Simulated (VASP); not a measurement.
All values below come from r2SCAN meta-GGA, VASP's PBE PAW potentials (set 64) (plane waves; VASP).

A VASP calculation is set up with these files.

**INCAR**
```
# general
SYSTEM =VSi2
PREC   =Accurate
ENCUT  =400   # plane-wave cut-off (eV)
LREAL  =F
LASPH  =T   # aspherical one-centre terms

# electronic loop
EDIFF  =1E-7   # SCF stop (eV)
NELM   =100   # most electronic steps
ALGO   =Normal
LMAXMIX=4
LMIXTAU=T

# smearing
ISMEAR =-5   # tetrahedra, Bloechl

# functional
METAGGA=R2SCAN

# spin
ISPIN  =2   # spin-polarised

# ions
ISIF   =2   # forces and stress, cell fixed

# output
LWAVE  =F
LCHARG =F
LORBIT =11
NEDOS  =601   # DOS grid

# other
LEFG   =T
```

**POSCAR**
```
VSi2
6.319890
  0.7167690203   0.0000000000   0.0000000000
 -0.3583845102   0.6207401175   0.0000000000
  0.0000000000   0.0000000000   1.0000000204
V Si
3 6
Cartesian
  0.5375767652   0.3103700588   0.3333330068
  0.0000000000   0.6207401175   0.0000000000
  0.1791922551   0.3103700588   0.6666670136
  0.3583845102   0.4187691254   0.0000000000
 -0.1834724825   0.5197546215   0.6666670136
  0.1749120276   0.1009854960   0.3333330068
  0.0000000000   0.2019709921   0.0000000000
  0.5418569927   0.1009854960   0.6666670136
  0.1834724825   0.5197546215   0.3333330068
```

**KPOINTS**
```
Regular mesh
0
gamma
 9 9 6
```

**KPOINTS_OPT**
```
k-points along high-symmetry lines
6
Line-mode
Reciprocal
  0.000000   0.000000   0.000000 ! GAMMA
  0.500000   0.000000   0.000000 ! M

  0.500000   0.000000   0.000000 ! M
  0.333333   0.333333   0.000000 ! K

  0.333333   0.333333   0.000000 ! K
  0.000000   0.000000   0.000000 ! GAMMA

  0.000000   0.000000   0.000000 ! GAMMA
  0.000000   0.000000   0.500000 ! A

  0.000000   0.000000   0.500000 ! A
  0.500000   0.000000   0.500000 ! L

  0.500000   0.000000   0.500000 ! L
  0.333333   0.333333   0.500000 ! H

  0.333333   0.333333   0.500000 ! H
  0.000000   0.000000   0.500000 ! A

  0.500000   0.000000   0.500000 ! L
  0.500000   0.000000   0.000000 ! M

  0.333333   0.333333   0.500000 ! H
  0.333333   0.333333   0.000000 ! K
```

POTCAR, in this order: V_sv Si (PBE.64 set). Program: vasp_std. The INCAR's line for the spin-polarised start is left out here.

The run has a spin-polarised start. For a metal the tetrahedron method with Blöchl corrections gives inexact stress and forces.

Question: Estimate the energy per atom (σ→0), cell moment, band gap (over mesh and band path).

Answer: 
```
Item                                                                  Result
----------------------------------  ----------------------------------------
energy per atom (σ→0)                                        -11.019 eV/atom
cell moment                                                          0.63 μB
band gap (over mesh and band path)  none (metal, semimetal or under 0.01 eV)
```

**OSZICAR**
```
...
DAV:  24    -0.991695909748E+02   -0.15386E-06   -0.92540E-09  4717   0.461E-04    0.178E-04
DAV:  25    -0.991695913598E+02   -0.38505E-06   -0.60729E-09  4647   0.401E-04    0.876E-05
DAV:  26    -0.991695916371E+02   -0.27732E-06   -0.34395E-09  4597   0.266E-04    0.803E-05
DAV:  27    -0.991695917640E+02   -0.12687E-06   -0.19949E-09  4537   0.223E-04    0.227E-05
DAV:  28    -0.991695918158E+02   -0.51804E-07   -0.97557E-10  4517   0.125E-04
   1 F= -.99169592E+02 E0= -.99169592E+02  d E =0.000000E+00  mag=     0.6283
       N       E                     dE             ncg
       N       E                     dE             ncg
```

The structure comes from a computed database's VSi2 entry (P6_422); how it stands against other phases isn't given here. It was relaxed first.
